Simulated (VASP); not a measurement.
Consider the following.

```
SnS2
1.0
    1.86835    -3.23608     0.00000
    1.86835     3.23608     0.00000
    0.00000     0.00000     6.02013
Sn S
1 2
Cartesian
  0.00000   0.00000   0.00000
  1.86835   1.07870   1.49191
  1.86835  -1.07870   4.52822
```

Calculation: r2SCAN+rVV10, VASP's PBE PAW potentials (set 64) (plane waves; VASP). Run with 520 eV cut-off, 7×7×4 Γ-centred mesh, Gaussian smearing of 0.050 eV, potentials Sn_d S.

**Question.** The ions and cell shape at fixed volume are relaxed. Predict the relaxed structure.

**Answer.** 
```
SnS2
1.0
    1.83774    -3.18306     0.00000
    1.83774     3.18306     0.00000
    0.00000     0.00000     6.22234
Sn S
1 2
Direct
  0.00000   0.00000   0.00000
  0.33333   0.66667   0.23538
  0.66667   0.33333   0.76462
```
Space group P-3m1 (164), at a tolerance of 0.03 Å.

**Question.** How much energy does the relaxation gain?

**Answer.** The energy (σ→0) changes by -15.6 meV/atom, in 7 ionic steps.

The compound is SnS2 in the 1T layered structure. This cell is one point of a volume scan, at 1.06 of the reference volume. Symmetry was kept, so distortions that lower it aren't found.
